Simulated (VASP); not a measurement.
A convergence study with VASP on AgBr (rock salt): one setting is varied, all else stays as given below, so the limit is that of these other settings. ε∞ is the independent-particle value.

```xyz
2
Lattice="0.0000 2.8850 2.8850 2.8850 0.0000 2.8850 2.8850 2.8850 0.0000" Properties=species:S:1:pos:R:3 pbc="T T T"
Ag     0.0000     0.0000     0.0000
Br     2.8850     2.8850     2.8850
```

All values below come from PBE GGA, VASP's PBE PAW potentials (set 64) (plane waves; VASP 6.6.1). The tightest run used: 550 eV cut-off, 7×7×7 Γ-centred mesh, Gaussian smearing of 0.050 eV, potentials Ag Br.

```tsv
setting	mean ε∞	bands
NBANDS = 10	4.26	10
NBANDS = 11	4.98	11
NBANDS = 13	5.75	13
```

Q: These are the cheaper rows. Estimate the results at NBANDS = 137, and how far the last row shown lies from them.

A: 
| quantity | tightest run | last row shown is off by |
|---|---|---|
| mean ε∞ | 6.33 | -0.58 |

The compound is AgBr in the rock salt structure. The cell was not relaxed at this level.
